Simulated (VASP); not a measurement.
# Rb2GeCl3F3 (R3m) in VASP: single point with r2SCAN

Aim: the single point of Rb2GeCl3F3 with r2SCAN.

Everything below comes from runs of VASP 6.6.1. Logs are shortened: lines on timing, memory, paths and dates and some standing lists are left out, and cuts for length are marked.

## (1) The cell of the first run

It takes space group R3m (No. 160, trigonal). The conventional cell has a = 6.859 Å, b = 6.859 Å, c = 16.013 Å, α = 90.00°, β = 90.00°, γ = 120.00°. Rb (site symmetry 3m) has 6 F at 3.06 to 3.64 Å and 6 Cl at 3.44 Å and 1 Ge at 3.72 Å within 4.0 Å. Within 4.3 Å of Rb (site symmetry 3m) lie 6 Cl at 3.31 to 3.34 Å and 6 F at 3.47 Å and 4 Ge at 4.10 to 4.15 Å. Within 2.4 Å of Ge (site symmetry 3m) lie 3 F at 1.80 Å and 3 Cl at 2.31 Å. Cl (site symmetry m) has 1 Ge at 2.31 Å and 2 F at 2.93 Å within 3.1 Å. Within 2.4 Å of F (site symmetry m) lie 1 Ge at 1.80 Å.

## (2) Single point, r2SCAN

Input file POSCAR:

```
Rb2GeCl3F3
1.0
    0.1516541868      4.6983690974      4.6983690974
    4.8500232842      0.0000000000      4.8500232842
    4.8500232842      4.8500232842      0.0000000000
Rb Ge Cl F
2 1 3 3
Direct
    0.7241231814      0.7586256062      0.7586256062
    0.2582860557      0.2472379814      0.2472379814
    0.0271102952     -0.0090367651     -0.0090367651
    0.7759843119      0.7574535064      0.2332810908
    0.7759843119      0.2332810908      0.7574535064
    0.7759843119      0.2332810908      0.2332810908
    0.2208425106      0.8026233067      0.1739108760
    0.2208425106      0.1739108760      0.8026233067
    0.2208425106      0.8026233067      0.8026233067
```

Input file INCAR.step1:

```
ALGO     = Normal         # electronic algorithm
EDIFF    = 1E-4           # SCF threshold, eV
ENCUT    = 520            # plane-wave cutoff, eV
GGA      = PE             # functional
ISMEAR   = 0              # smearing method
LASPH    = True           # aspherical terms in the spheres
LCHARG   = False          # write CHGCAR
LREAL    = False          # projectors in reciprocal space
LWAVE    = True           # write WAVECAR
NBANDS   = 47             # bands
NELM     = 100            # most SCF steps
PREC     = Accurate       # precision mode
SIGMA    = 0.03           # smearing width, eV
```

Input file INCAR.step2:

```
ALGO     = Normal         # electronic algorithm
EDIFF    = 1E-6           # SCF threshold, eV
ENCUT    = 520            # plane-wave cutoff, eV
ISIF     = 2              # what is computed and relaxed
ISMEAR   = 0              # smearing method
ISTART   = 1            
LASPH    = True           # aspherical terms in the spheres
LCHARG   = False          # write CHGCAR
LMIXTAU  = True         
LREAL    = False          # projectors in reciprocal space
LWAVE    = False          # write WAVECAR
METAGGA  = R2SCAN         # meta-GGA
NBANDS   = 47             # bands
NELM     = 100            # most SCF steps
PREC     = Accurate       # precision mode
SIGMA    = 0.03           # smearing width, eV
```

Input file KPOINTS:

```
k-points
0
Gamma
  4 4 4
```

Potentials or basis: VASP PAW PBE potentials, release 64 (Rb_sv, Ge_d, Cl, F).

Run with:

```
$ cat potpaw_PBE.64/Rb_sv/POTCAR potpaw_PBE.64/Ge_d/POTCAR potpaw_PBE.64/Cl/POTCAR potpaw_PBE.64/F/POTCAR > POTCAR
$ cp INCAR.step1 INCAR
$ mpirun -np 1 vasp_std > vasp.out
$ cp INCAR.step2 INCAR
$ mpirun -np 1 vasp_std > vasp.out
```

OUTCAR:

```text
EDIFF = 1E-6
   ENCUT = 520
   ISIF = 2
   ISMEAR = 0
   ISTART = 1
   LASPH = True
   LREAL = False
   METAGGA = R2SCAN
   NELM = 100
   PREC = Accurate

 ion  position               nearest neighbor table
   1  0.724  0.759  0.759-   7 3.06   8 3.06   9 3.06   5 3.44   4 3.44   6 3.44   6 3.44   4 3.44
                             5 3.44   9 3.64   7 3.64   8 3.64   3 3.72   3 4.28   3 4.28   3 4.28
   2  0.258  0.247  0.247-   4 3.31   5 3.31   6 3.31   4 3.34   6 3.34   5 3.34   7 3.47   8 3.47
                             9 3.47   9 3.47   7 3.47   8 3.47   3 4.10   3 4.15   3 4.15   3 4.15
   3  0.027  0.991  0.991-   9 1.80   8 1.80   7 1.80   6 2.31   4 2.31   5 2.31   1 3.72   2 4.10
                             2 4.15   2 4.15   2 4.15   1 4.28   1 4.28   1 4.28
   4  0.776  0.757  0.233-   3 2.31   2 3.31   2 3.34   1 3.44   1 3.44
   5  0.776  0.233  0.757-   3 2.31   2 3.31   2 3.34   1 3.44   1 3.44
   6  0.776  0.233  0.233-   3 2.31   2 3.31   2 3.34   1 3.44   1 3.44
   7  0.221  0.803  0.174-   3 1.80   1 3.06   2 3.47   2 3.47   1 3.64
   8  0.221  0.174  0.803-   3 1.80   1 3.06   2 3.47   2 3.47   1 3.64
   9  0.221  0.803  0.803-   3 1.80   1 3.06   2 3.47   2 3.47   1 3.64

  LATTYP: Found a trigonal (rhomboedric) cell.
 ALAT       =     6.6462277529
 COS(alpha) =     0.4674784248

  Lattice vectors:

 A1 = (  -4.6983690974,   4.6983690974,  -0.1516541868)
 A2 = (  -4.6983690974,  -0.1516541868,   4.6983690974)
 A3 = (   0.1516541868,   4.6983690974,   4.6983690974)

Analysis of symmetry for initial positions (statically):
=====================================================================
 Subroutine PRICEL returns:
 Original cell was already a primitive cell.

 Routine SETGRP: Setting up the symmetry group for a
 trigonal (rhombohedral) supercell.

 Subroutine GETGRP returns: Found  6 space group operations
 (whereof  6 operations were pure point group operations)
 out of a pool of 12 trial point group operations.

The static configuration has the point symmetry C_3v.

Analysis of symmetry for dynamics (positions and initial velocities):
=====================================================================
 Subroutine PRICEL returns:
 Original cell was already a primitive cell.

 Routine SETGRP: Setting up the symmetry group for a
 trigonal (rhombohedral) supercell.

 Subroutine GETGRP returns: Found  6 space group operations
 (whereof  6 operations were pure point group operations)
 out of a pool of 12 trial point group operations.

The dynamic configuration has the point symmetry C_3v.

 Subroutine INISYM returns: Found  6 space group operations
 (whereof  6 operations are pure point group operations),
 and found     1 'primitive' translations

----------------------------------------------------------------------------------------

                                     Primitive cell

  volume of cell :     217.4696

  direct lattice vectors                    reciprocal lattice vectors
     0.151654187  4.698369097  4.698369097    -0.108165594  0.108165594  0.108165594
     4.850023284  0.000000000  4.850023284     0.104783390 -0.104783390  0.101401187
     4.850023284  4.850023284  0.000000000     0.104783390  0.101401187 -0.104783390

  length of vectors
     6.646227753  6.858968706  6.858968706     0.187348304  0.179558677  0.179558677

  position of ions in fractional coordinates (direct lattice)
     0.724123181  0.758625606  0.758625606
     0.258286056  0.247237981  0.247237981
     0.027110295  0.990963235  0.990963235
     0.775984312  0.757453506  0.233281091
     0.775984312  0.233281091  0.757453506
     0.775984312  0.233281091  0.233281091
     0.220842511  0.802623307  0.173910876
     0.220842511  0.173910876  0.802623307
     0.220842511  0.802623307  0.802623307

  ion indices of the primitive-cell ions
   primitive index   ion index
                 1           1
                 2           2
                 3           3
                 4           4
                 5           5
                 6           6
                 7           7
                 8           8
                 9           9

----------------------------------------------------------------------------------------

 KPOINTS: k-points

Automatic generation of k-mesh.
 Grid dimensions read from file:
 generate k-points for:    4    4    4

 Generating k-lattice:

  Cartesian coordinates                     Fractional coordinates (reciprocal lattice)
    -0.027041398  0.027041398  0.027041398     0.250000000  0.000000000  0.000000000
     0.026195848 -0.026195848  0.025350297     0.000000000  0.250000000  0.000000000
     0.026195848  0.025350297 -0.026195848     0.000000000  0.000000000  0.250000000

  Length of vectors
     0.046837076  0.044889669  0.044889669

  Shift w.r.t. Gamma in fractional coordinates (k-lattice)
     0.000000000  0.000000000  0.000000000

 Subroutine IBZKPT returns following result:
 ===========================================

 Found     13 irreducible k-points:

 Following reciprocal coordinates:
            Coordinates               Weight
  0.000000  0.000000  0.000000      1.000000
  0.250000  0.000000  0.000000      2.000000
  0.500000  0.000000  0.000000      1.000000
  0.000000  0.250000  0.000000      6.000000
  0.250000  0.250000  0.000000      6.000000
  0.500000  0.250000  0.000000      6.000000
 -0.250000  0.250000  0.000000      6.000000
  0.000000  0.500000  0.000000      3.000000
  0.250000  0.500000  0.000000      6.000000
  0.500000  0.500000  0.000000      3.000000
  0.000000  0.500000  0.250000     12.000000
  0.250000  0.500000  0.250000      6.000000
 -0.250000  0.500000  0.250000      6.000000
   k-points           NKPTS =     13   k-points in BZ     NKDIM =     13   number of bands    NBANDS=     47
   number of dos      NEDOS =    301   number of ions     NIONS =      9
   total plane-waves  NPLWV = 145800
   dimension x,y,z NGX =    50 NGY =   54 NGZ =   54
   dimension x,y,z NGXF=   100 NGYF=  108 NGZF=  108
   ions per type =               2   1   3   3
   NGX,Y,Z   is equivalent  to a cutoff of  12.51, 13.09, 13.09 a.u.
   NGXF,Y,Z  is equivalent  to a cutoff of  25.01, 26.18, 26.18 a.u.
 SYSTEM =  unknown system
   PREC   = accura    normal or accurate (medium, high low for compatibility)
   ISTART =      1    job   : 0-new  1-cont  2-samecut
   ICHARG =      0    charge: 1-file 2-atom 10-const
   ISPIN  =      1    spin polarized calculation?
   LNONCOLLINEAR =      F non collinear calculations
   LSORBIT =      F    spin-orbit coupling
   LASPH  =      T    aspherical Exc in radial PAW
   ENCUT  =  520.0 eV  38.22 Ry    6.18 a.u.  12.36 12.75 12.75*2*pi/ulx,y,z
   NELM   =    100;   NELMIN=  2; NELMDL=  0     # of ELM steps
   EDIFF  = 0.1E-05   stopping-criterion for ELM
   LREAL  =      F    real-space projection
[... 7 lines left out ...]
   TEBEG  =    0.0;   TEEND  =   0.0 temperature during run
   PSTRESS=    0.0 pullay stress
   NELECT =      74.0000    total number of electrons
   NUPDOWN=      -1.0000    fix difference up-down
   EMIN   =  10.00;   EMAX   =-10.00  energy-range for DOS
   EFERMI =   0.00;   METHOD = LEGACY
   ISMEAR =     0;   SIGMA  =   0.03  broadening in eV -4-tet -1-fermi 0-gaus
   EFERMI_NEDOS =   21; number of points for ismear=-14 and -15
   IALGO  =     38    algorithm
   IMIX   =      4    mixing-type and parameters
     AMIX     =   0.40;   BMIX     =  1.00
     AMIX_MAG =   1.60;   BMIX_MAG =  1.00
  volume/ion in A,a.u.               =      24.16       163.06
  Fermi-wavevector in a.u.,A,eV,Ry     =   1.142929  2.159823 17.773108  1.306287
  Thomas-Fermi vector in A             =   2.279626
   LORBIT       =      0    0 simple, 1 ext, 2 COOP (PROOUT), +10 PAW based schemes
   METAGGA = R2SCAN    functional components
   LHFCALC =     F    Hartree Fock is set to
   AEXX    =    0.0000 exact exchange contribution
   IVDW    =     0    specifies the selected vdW correction
   LEPSILON=     F    determine dielectric tensor
   LRPA    =     F    only Hartree local field effects (RPA)
 non-spin polarized calculation
 Gauss-broadening in eV      SIGMA  =   0.03
  energy-cutoff  :      520.00
  volume of cell :      217.47
 maximum number of plane-waves:      5880
 NGX is ok and might be reduce to    50
   NGX = 25   NGY = 25   NGZ = 25

 number of electron      74.0000007 magnetization

 Free energy of the ion-electron system (eV)
  ---------------------------------------------------
  ext. energy  EPLUGINS =         0.00000000
  ---------------------------------------------------
  free energy    TOTEN  =       -89.52016573 eV

  energy without entropy =      -89.52016573  energy(sigma->0) =      -89.52016573

 E-fermi :  -1.4473     XC(G=0):  -8.4088

 val. band max:       -1.6518218901   @ k =   0.0000   0.0000   0.0000
 cond. band min:       2.5024520367   @ k =   0.0000   0.0000   0.0000
 fundamental gap:      4.1542739268
 Fermi energy:        -1.4472743987

 k-point     1 :       0.0000    0.0000    0.0000
  band No.  band energies     occupation
      1     -26.3363      2.00000
      2     -26.3362      2.00000
      3     -26.3065      2.00000
      4     -26.2866      2.00000
      5     -25.7015      2.00000
      6     -25.7012      2.00000
[... 39 lines left out ...]
     46       8.4857      0.00000
     47       8.4857      0.00000

 k-point     2 :       0.2500    0.0000    0.0000
  band No.  band energies     occupation
      1     -26.3364      2.00000
      2     -26.3363      2.00000
      3     -26.3039      2.00000
      4     -26.2871      2.00000
      5     -25.7015      2.00000
      6     -25.7012      2.00000
[... 39 lines left out ...]
     46       8.7802      0.00000
     47       8.8123      0.00000

 k-point     3 :       0.5000    0.0000    0.0000
  band No.  band energies     occupation
      1     -26.3365      2.00000
      2     -26.3364      2.00000
      3     -26.3012      2.00000
      4     -26.2877      2.00000
      5     -25.7015      2.00000
      6     -25.7012      2.00000
[... 39 lines left out ...]
     46       8.3603      0.00000
     47       8.3603      0.00000

 k-point     4 :       0.0000    0.2500    0.0000
  band No.  band energies     occupation
      1     -26.3375      2.00000
      2     -26.3363      2.00000
      3     -26.3026      2.00000
      4     -26.2879      2.00000
      5     -25.7015      2.00000
      6     -25.7012      2.00000
[... 389 lines left out ...]
     46       8.5490      0.00000
     47       8.7821      0.00000

 k-point    12 :       0.2500    0.5000    0.2500
  band No.  band energies     occupation
      1     -26.3381      2.00000
      2     -26.3367      2.00000
      3     -26.2989      2.00000
      4     -26.2892      2.00000
      5     -25.7015      2.00000
      6     -25.7012      2.00000
[... 39 lines left out ...]
     46       8.5119      0.00000
     47       8.6835      0.00000

 k-point    13 :      -0.2500    0.5000    0.2500
  band No.  band energies     occupation
      1     -26.3381      2.00000
      2     -26.3367      2.00000
      3     -26.2982      2.00000
      4     -26.2885      2.00000
      5     -25.7015      2.00000
      6     -25.7012      2.00000
[... 39 lines left out ...]
     46       8.7025      0.00000
     47       8.8580      0.00000

------------------------ aborting loop because EDIFF is reached ----------------------------------------

  FORCE on cell =-STRESS in cart. coord.  units (eV):
  Direction    XX          YY          ZZ          XY          YZ          ZX
  --------------------------------------------------------------------------------------
  -------------------------------------------------------------------------------------
  Total        0.2038416      0.2038416      0.2038416      0.0204375     -0.0204375      0.0204375
  in kB        1.5017753      1.5017753      1.5017753      0.1505702     -0.1505702      0.1505702
  external PRESSURE =       1.5017753 kB  Pullay stress =       0.0000000 kB

 VOLUME and BASIS-vectors are now :
 -----------------------------------------------------------------------------
  energy-cutoff  :      520.00
  volume of cell :      217.47
      direct lattice vectors                 reciprocal lattice vectors
     0.151654187  4.698369097  4.698369097    -0.108165594  0.108165594  0.108165594
     4.850023284  0.000000000  4.850023284     0.104783390 -0.104783390  0.101401187
     4.850023284  4.850023284  0.000000000     0.104783390  0.101401187 -0.104783390

 POSITION                                       TOTAL-FORCE (eV/Angst)
 -----------------------------------------------------------------------------------
      7.46852      7.08155      7.08155         0.000080     -0.000080     -0.000080
      2.43739      2.41263      2.41263        -0.001498      0.001498      0.001498
      9.61650      4.93357      4.93357         0.248797     -0.248797     -0.248797
      4.92277      4.77728      7.31953        -0.016971      0.016971     -0.001148
      4.92277      7.31953      4.77728        -0.016971     -0.001148      0.016971
      2.38052      4.77728      4.77728         0.001148      0.016971      0.016971
      4.76971      1.88107      4.93034        -0.003879      0.206826      0.003879
      4.76971      4.93034      1.88107        -0.003879      0.003879      0.206826
      7.81898      4.93034      4.93034        -0.206826      0.003879      0.003879
 -----------------------------------------------------------------------------------
    total drift:                                0.012780     -0.013732     -0.013733

  FREE ENERGIE OF THE ION-ELECTRON SYSTEM (eV)
  ---------------------------------------------------
  free  energy   TOTEN  =       -89.5201657330 eV

  energy  without entropy=      -89.5201657330  energy(sigma->0) =      -89.52016573
```

It took 11 min on 1 thread of Intel Xeon Platinum 8375C at 2.90GHz (Ice Lake), shared host; peak memory 0.45 GiB.

What came out:

| Property | Result |
| --- | --- |
| Free energy | -89.5202 eV |
| Pressure | 0.2 GPa |
| Largest force | 0.431 eV/Å |
| Band gap on the k mesh | 4.15 eV |

Forces in eV/Å, atoms in the order of the input:
```
Rb   0.000  0.000  0.000
Rb  -0.001  0.001  0.001
Ge   0.249 -0.249 -0.249
Cl  -0.017  0.017 -0.001
Cl  -0.017 -0.001  0.017
Cl   0.001  0.017  0.017
F   -0.004  0.207  0.004
F   -0.004  0.004  0.207
F   -0.207  0.004  0.004
```

Caveat: the PAW data sets were made with another functional, which shifts forces and pressure a little. A k mesh can miss the band edges.
